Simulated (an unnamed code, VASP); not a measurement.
# Li6Zr4C3O3 (3 units of Li2O (111) on ZrC(111)): VASP beside the unnamed code, part 2 of 2

One calculation is typed for both programs; each brings its own data sets and cutoff. How far apart do they land?

VASP 6.6.1 and the unnamed code.

So far: Starting point; the unnamed code: single point, PBEsol.

**3. VASP: single point, PBEsol**

Level of this step: PBEsol; plane waves and PAW (Zr_sv, C, Li, O) (VASP).

The same cell, functional, mesh and smearing now go to VASP, with its own data sets and cutoff.

Lines of VASP's logs that name or quote its potential files are left out.

File INCAR:

```
SYSTEM = Li6Zr4C3O3
PREC = Normal
ENCUT = 400
EDIFF = 1E-06
NELM = 120
ISMEAR = -1
SIGMA = 0.1
LREAL = Auto
ALGO = Fast
GGA = PS
NBANDS = 78
LORBIT = 11
LWAVE = .FALSE.
LCHARG = .TRUE.
IDIPOL = 3
LDIPOL = .TRUE.
DIPOL = 0.5 0.5 0.529
LVHAR = .TRUE.
LVACPOTAV = .TRUE.
LELF = .TRUE.
NEDOS = 1500
```

File POSCAR:

```
Li6Zr4C3O3
1.0
    3.2668333300      0.0000000000      0.0000000000
   -1.6334166600      2.8291606500      0.0000000000
    0.0000000000      0.0000000000     35.4668112194
Zr C Li O
4 3 6 3
Direct
    0.6666666700      0.3333333300      0.2722232416
    0.3333333300      0.6666666700      0.3459011057
    0.0000000000      0.0000000000      0.4195484169
    0.6666666700      0.3333333300      0.4940754125
    0.0000000000      0.0000000000      0.3042313745
    0.6666666700      0.3333333300      0.3830130309
    0.3333333300      0.6666666700      0.4614924928
    0.0000000033      0.9999999967      0.5531655348
    0.3333333333      0.6666666667      0.5855333926
    0.6666666633      0.3333333367      0.6235931409
    0.0000000033      0.9999999967      0.6607518134
    0.3333333333      0.6666666667      0.6982150056
    0.6666666633      0.3333333367      0.7350734066
    0.6666666633      0.3333333367      0.5666658377
    0.3333333333      0.6666666667      0.6411413335
    0.0000000033      0.9999999967      0.7162368979
```

File KPOINTS:

```
Automatic mesh
0
Gamma
12 12 1
0 0 0
```

PAW data sets: Zr_sv, C, Li and O (PBE family, release 64).

Launch:

```
mpirun -np 4 vasp_std
```

Numbers of over 12 decimals in the logs are rounded to 6 here.

The log of the run:

```text
[banner, memory and clock lines left out]
running    4 mpi-ranks, on    1 nodes
 distrk:  each k-point on    4 cores,    1 groups
 distr:  one band on    1 cores,    4 groups

 POSCAR found type information on POSCAR ZrC LiO
 POSCAR found :  4 types and      16 ions
|                                                                             |
|               ----> ADVICE to this user running VASP <----                  |
|                                                                             |
|     You enforced a specific xc type in the INCAR file but a different       |
|     [... a line on the potential file left out ...]
|     I HOPE YOU KNOW WHAT YOU ARE DOING!                                     |
|                                                                             |

 LDA part: xc-table for (Slater+PW92), standard interpolation
|                                                                             |
|           W    W    AA    RRRRR   N    N  II  N    N   GGGG   !!!           |
|           W    W   A  A   R    R  NN   N  II  NN   N  G    G  !!!           |
|           W    W  A    A  R    R  N N  N  II  N N  N  G       !!!           |
|           W WW W  AAAAAA  RRRRR   N  N N  II  N  N N  G  GGG   !            |
|           WW  WW  A    A  R   R   N   NN  II  N   NN  G    G                |
|           W    W  A    A  R    R  N    N  II  N    N   GGGG   !!!           |
|                                                                             |
|     The number of bands has been changed from the values supplied in        |
|     The orbitals not found in the WAVECAR file will be initialized with     |
|     random numbers, which is usually adequate. For correlated               |
|     calculations, however, you should redo the groundstate calculation.     |
|     I found NBANDS = 78. Now, NBANDS = 80.                                  |
|                                                                             |

 POSCAR, INCAR and KPOINTS ok, starting setup
 FFT: planning ... GRIDC
 FFT: planning ... GRID_SOFT
 FFT: planning ... GRID
 WAVECAR not read
 entering main loop
       N       E                     dE             d eps       ncg     rms          rms(c)
DAV:   1     0.575196023876E+03    0.57520E+03   -0.35642E+04  3336   0.775E+02
DAV:   2    -0.717396512775E+02   -0.64694E+03   -0.61723E+03  3664   0.260E+02
DAV:   3    -0.129050868457E+03   -0.57311E+02   -0.56354E+02  4328   0.628E+01
DAV:   4    -0.134957290245E+03   -0.59064E+01   -0.58576E+01  5176   0.156E+01
DAV:   5    -0.135246950048E+03   -0.28966E+00   -0.28961E+00  4304   0.273E+00    0.435E+01
RMM:   6    -0.485920441636E+03   -0.35067E+03   -0.15306E+02  4656   0.211E+01    0.737E+01
RMM:   7    -0.327678140436E+03    0.15824E+03   -0.25971E+01  4287   0.104E+01    0.435E+01
RMM:   8    -0.300443768083E+03    0.27234E+02   -0.35398E+01  4327   0.109E+01    0.608E+01
RMM:   9    -0.234235000865E+03    0.66209E+02   -0.93745E+00  4262   0.631E+00    0.469E+01
RMM:  10    -0.180174419011E+03    0.54061E+02   -0.49139E+00  4485   0.531E+00    0.362E+01
RMM:  11    -0.147961905992E+03    0.32213E+02   -0.55585E+00  4843   0.463E+00    0.276E+01
RMM:  12    -0.138617382061E+03    0.93445E+01   -0.13755E+00  4538   0.254E+00    0.189E+01
RMM:  13    -0.133138778074E+03    0.54786E+01   -0.10636E+00  4691   0.225E+00    0.201E+01
RMM:  14    -0.124772496260E+03    0.83663E+01   -0.34349E+00  4809   0.334E+00    0.115E+01
[...]
RMM:  32    -0.113142862482E+03    0.51866E-03   -0.24129E-04  5196   0.269E-02    0.954E-02
RMM:  33    -0.113142018929E+03    0.84355E-03   -0.11611E-04  5175   0.192E-02    0.892E-02
RMM:  34    -0.113141529219E+03    0.48971E-03   -0.12316E-04  4874   0.223E-02    0.615E-02
RMM:  35    -0.113141191359E+03    0.33786E-03   -0.95121E-05  5016   0.181E-02    0.594E-02
RMM:  36    -0.113141261606E+03   -0.70246E-04   -0.46437E-05  5000   0.108E-02    0.503E-02
RMM:  37    -0.113141401053E+03   -0.13945E-03   -0.16945E-04  5009   0.149E-02    0.269E-02
RMM:  38    -0.113141342678E+03    0.58375E-04   -0.10054E-04  4901   0.111E-02    0.119E-02
RMM:  39    -0.113141405484E+03   -0.62806E-04   -0.21687E-05  4378   0.543E-03    0.120E-02
WARNING in EDDRMM: call to ZHEGV failed, returncode =   6  3      6
RMM:  40    -0.113141413222E+03   -0.77379E-05   -0.26806E-05  4269   0.505E-03    0.969E-03
RMM:  41    -0.113141420436E+03   -0.72141E-05   -0.59423E-06  3968   0.363E-03    0.729E-03
RMM:  42    -0.113141421490E+03   -0.10538E-05   -0.86415E-06  3898   0.332E-03    0.411E-03
RMM:  43    -0.113141421033E+03    0.45737E-06   -0.24118E-06  3634   0.208E-03
|                                                                             |
|           W    W    AA    RRRRR   N    N  II  N    N   GGGG   !!!           |
|           W    W   A  A   R    R  NN   N  II  NN   N  G    G  !!!           |
|           W    W  A    A  R    R  N N  N  II  N N  N  G       !!!           |
|           W WW W  AAAAAA  RRRRR   N  N N  II  N  N N  G  GGG   !            |
|           WW  WW  A    A  R   R   N   NN  II  N   NN  G    G                |
|           W    W  A    A  R    R  N    N  II  N    N   GGGG   !!!           |
|                                                                             |
|     Did not find any points to average over, which means that no vacuum     |
|     field-free region was found. Please increase the size of  your cell     |
|     in the dimension of the dipole correction to obtain accurate            |
|     workfunction values.                                                    |
|                                                                             |

   1 F= -.11314142E+03 E0= -.11304971E+03  d E =-.183423E+00
|                                                                             |
|           W    W    AA    RRRRR   N    N  II  N    N   GGGG   !!!           |
|           W    W   A  A   R    R  NN   N  II  NN   N  G    G  !!!           |
|           W    W  A    A  R    R  N N  N  II  N N  N  G       !!!           |
|           W WW W  AAAAAA  RRRRR   N  N N  II  N  N N  G  GGG   !            |
|           WW  WW  A    A  R   R   N   NN  II  N   NN  G    G                |
|           W    W  A    A  R    R  N    N  II  N    N   GGGG   !!!           |
|                                                                             |
|     Did not find any points to average over, which means that no vacuum     |
|     field-free region was found. Please increase the size of  your cell     |
|     in the dimension of the dipole correction to obtain accurate            |
|     workfunction values.                                                    |
|                                                                             |
```

OUTCAR, selected parts (step 3):

```text
ion  position               nearest neighbor table
   1  0.667  0.333  0.272-   5 2.20   5 2.20   5 2.20   2 3.22   2 3.22   2 3.22
   2  0.333  0.667  0.346-   6 2.30   6 2.30   6 2.30   5 2.40   5 2.40   5 2.40   3 3.22   3 3.22
                             3 3.22   1 3.22   1 3.22   1 3.22
   3  0.000  0.000  0.420-   6 2.29   6 2.29   6 2.29   7 2.40   7 2.40   7 2.40   2 3.22   2 3.22
                             2 3.22   4 3.25   4 3.25   4 3.25
   4  0.667  0.333  0.494-   7 2.21   7 2.21   7 2.21  14 2.57   8 2.82   8 2.82   8 2.82   3 3.25
                             3 3.25   3 3.25
   5  0.000  0.000  0.304-   1 2.20   1 2.20   1 2.20   2 2.40   2 2.40   2 2.40
   6  0.667  0.333  0.383-   3 2.29   3 2.29   3 2.29   2 2.30   2 2.30   2 2.30
   7  0.333  0.667  0.461-   4 2.21   4 2.21   4 2.21   3 2.40   3 2.40   3 2.40
   8  0.000  1.000  0.553-  14 1.95  14 1.95  14 1.95   9 2.21   9 2.21   9 2.21   4 2.82   4 2.82
                             4 2.82  10 3.13  10 3.13  10 3.13
   9  0.333  0.667  0.586-  15 1.97  14 2.00  14 2.00  14 2.00   8 2.21   8 2.21   8 2.21  10 2.32
                            10 2.32  10 2.32  11 3.27  11 3.27  11 3.27
  10  0.667  0.333  0.624-  15 1.99  15 1.99  15 1.99  14 2.02  11 2.30  11 2.30  11 2.30   9 2.32
                             9 2.32   9 2.32   8 3.13   8 3.13   8 3.13  12 3.25  12 3.25  12 3.25
  11  0.000  1.000  0.661-  16 1.97  15 2.01  15 2.01  15 2.01  10 2.30  10 2.30  10 2.30  12 2.31
                            12 2.31  12 2.31  13 3.24  13 3.24  13 3.24   9 3.27   9 3.27   9 3.27
  12  0.333  0.667  0.698-  16 1.99  16 1.99  16 1.99  15 2.02  13 2.29  13 2.29  13 2.29  11 2.31
                            11 2.31  11 2.31  10 3.25  10 3.25  10 3.25
  13  0.667  0.333  0.735-  16 2.00  16 2.00  16 2.00  12 2.29  12 2.29  12 2.29  11 3.24  11 3.24
                            11 3.24
  14  0.667  0.333  0.567-   8 1.95   8 1.95   8 1.95   9 2.00   9 2.00   9 2.00  10 2.02   4 2.57

  LATTYP: Found a hexagonal cell.
 ALAT       =     3.2668333300
 C/A-ratio  =    10.8566332092

 Subroutine GETGRP returns: Found  6 space group operations
 (whereof  6 operations were pure point group operations)

The static configuration has the point symmetry C_3v.

 Found     19 irreducible k-points:

   k-points           NKPTS =     19   k-points in BZ     NKDIM =     19   number of bands    NBANDS=     80

   dimension x,y,z NGX =    16 NGY =   16 NGZ =  180
   dimension x,y,z NGXF=    32 NGYF=   32 NGZF=  360

   ENCUT  =  400.0 eV  29.40 Ry    5.42 a.u.   5.33  5.33 57.84*2*pi/ulx,y,z

   NELECT =      84.0000    total number of electrons

 k-points in reciprocal lattice and weights: Automatic mesh
   0.00000000  0.00000000  0.00000000       0.007
   0.08333333 -0.00000000  0.00000000       0.042
   0.16666667 -0.00000000  0.00000000       0.042
   0.25000000  0.00000000  0.00000000       0.042
   0.33333333  0.00000000  0.00000000       0.042
   0.41666667  0.00000000  0.00000000       0.042
   0.50000000  0.00000000  0.00000000       0.021
   0.08333333  0.08333333  0.00000000       0.042
   0.16666667  0.08333333  0.00000000       0.083
[...]
0.33333333  0.25000000  0.00000000       0.083
   0.33333333  0.33333333  0.00000000       0.014

 dipolmoment           0.000000      0.000000     -0.138210 electrons x Angstroem

 average (electrostatic) potential at core
       1 -80.5715       2 -79.9381       3 -79.8925       4 -80.1805       5 -51.6054
       6 -51.2418       7 -51.5271       8 -27.3358       9 -27.6944      10 -27.5118
      11 -27.3912      12 -27.2489      13 -27.8751      14 -73.4354      15 -73.0469
      16 -72.7416

 E-fermi :   2.6208

 k-point     1 :       0.0000    0.0000    0.0000
  band No.  band energies     occupation
    ...
     38       0.2824      2.00000
     39       1.2910      2.00000
     40       1.2912      2.00000
     41       2.0558      1.99299
     42       2.5883      1.16146
     43       3.0573      0.02511
     44       3.5160      0.00026
     45       3.5160      0.00026
     46       3.8043      0.00001
     47       4.1306      0.00000
    ...

 k-point     2 :       0.0833   -0.0000    0.0000
  band No.  band energies     occupation
    ...
     38       0.4606      2.00000
     39       0.9089      2.00000
     40       1.2542      2.00000
     41       2.1226      1.98637
     42       2.7088      0.58664
     43       3.0026      0.04300
     44       3.2040      0.00585
     45       3.6500      0.00007
     46       3.8223      0.00001
     47       4.1992      0.00000
    ...

 k-point     3 :       0.1667   -0.0000    0.0000
  band No.  band energies     occupation
    ...
     38       0.3078      2.00000
     39       0.4726      2.00000
     40       1.1628      2.00000
     41       2.1333      1.98486
     42       2.4620      1.66078
     43       2.8412      0.19887
     44       3.0627      0.02382
     45       3.6324      0.00008
     46       4.0465      0.00000
     47       4.0670      0.00000
    ...

  Total        1.6860901      1.6860901     -2.4961387      0.0000000      0.0000000     -0.0000000
  in kB        8.2410897      8.2410897    -12.2003577      0.0000000      0.0000000     -0.0000000
  external PRESSURE =       1.4272739 kB  Pullay stress =       0.0000000 kB

  energy-cutoff  :      400.00
  volume of cell :      327.80
      direct lattice vectors                 reciprocal lattice vectors
     3.266833330  0.000000000  0.000000000     0.306106832  0.176730861  0.000000000
    -1.633416660  2.829160650  0.000000000     0.000000000  0.353461724  0.000000000
     0.000000000  0.000000000 35.466811219     0.000000000  0.000000000  0.028195374

 POSITION                                       TOTAL-FORCE (eV/Angst)
 -----------------------------------------------------------------------------------
      1.63342      0.94305      9.65489        -0.000000      0.000000      0.023020
     -0.00000      1.88611     12.26801         0.000000      0.000000     -0.023158
      0.00000      0.00000     14.88004        -0.000000      0.000000      0.015635
      1.63342      0.94305     17.52328         0.000000      0.000000     -0.011560
      0.00000      0.00000     10.79012        -0.000000      0.000000     -0.000202
      1.63342      0.94305     13.58425        -0.000000      0.000000     -0.005862
     -0.00000      1.88611     16.36767         0.000000      0.000000     -0.004953
     -1.63342      2.82916     19.61902        -0.000000      0.000000      0.020649
      0.00000      1.88611     20.76700         0.000000      0.000000     -0.004992
      1.63342      0.94305     22.11686        -0.000000      0.000000     -0.001575
     -1.63342      2.82916     23.43476        -0.000000      0.000000     -0.014151
      0.00000      1.88611     24.76346        -0.000000      0.000000      0.002498
      1.63342      0.94305     26.07071        -0.000000      0.000000     -0.004621
      1.63342      0.94305     20.09783         0.000000     -0.000000      0.004726
      0.00000      1.88611     22.73924         0.000000     -0.000000      0.003919
     -1.63342      2.82916     25.40264        -0.000000      0.000000      0.000628
 -----------------------------------------------------------------------------------
    total drift:                               -0.000216     -0.000209     -0.008143

  FREE ENERGIE OF THE ION-ELECTRON SYSTEM (eV)
  ---------------------------------------------------
  free  energy   TOTEN  =      -113.1414210326 eV

  energy  without entropy=     -112.9579975638  energy(sigma->0) =     -113.04970930

 total charge
# of ion       s       p       d       tot
------------------------------------------
    1        2.211   5.991   1.758   9.959
    2        2.180   6.045   1.701   9.926
    3        2.182   6.046   1.701   9.930
    4        2.201   6.015   1.763   9.979
    5        0.889   1.504   0.000   2.393
    6        0.887   1.507   0.000   2.394
    7        0.889   1.494   0.000   2.383
    8        0.146   0.314   0.000   0.460
    9        0.133   0.283   0.000   0.415
   10        0.132   0.277   0.000   0.409
   11        0.132   0.275   0.000   0.407
   12        0.133   0.276   0.000   0.409
   13        0.107   0.208   0.000   0.315
   14        1.560   3.479   0.000   5.039
   15        1.556   3.496   0.000   5.052
   16        1.558   3.473   0.000   5.031
--------------------------------------------------
tot         16.895  40.682   6.923  64.501

[... 3 further parts left out ...]
```

**4. Side by side**

Known differences besides the PAW data sets themselves: the data sets hold 96 valence electrons in the unnamed code (default PAW (the set named soft_2) files) and 84 in VASP; the cutoff is 420 eV in the unnamed code and 400 eV in VASP (PREC = Normal, projectors in real space); the unnamed code makes its cores anew for this functional, VASP keeps those of its PBE data sets; VASP leaves aspherical gradient terms in its spheres out (LASPH is not set), the unnamed code keeps them. Total energies have different zeros and are not compared.

Compared:

```tsv
quantity	unnamed code	VASP	difference
work function, lower of the two faces (eV)	1.74	1.74	0.00
work function, higher of the two faces (eV)	4.46	4.46	0.00
```

At this near-relaxed geometry the largest component of a force difference is 38 meV/Å.

**5. Summary of results**

```json
{
 "difference in work function, higher of the two faces (single point, PBEsol)": "-0.0036 eV",
 "r.m.s. force difference (single point, PBEsol)": "9.7 meV/Å"
}
```

In words: The r.m.s. force difference is 9.7 meV/Å (single point, PBEsol), within the 12 meV/Å picked in this series as the mark of a large difference. Differences of this kind measure data sets and numerical settings, not the functional's error against experiment.

[Lines on the potential files, build, host, timing and source positions are cut from VASP's logs without a mark.]

[Logs are printed without paths, hosts, clocks, repeated set-up lines and the standing remarks that a program may print on its own settings, such as how far it seeks lower states.]

[Hosts, paths, dates, database ids (printed as entryN), source tags and the programs' standing remarks are cut or masked in the printed files.]
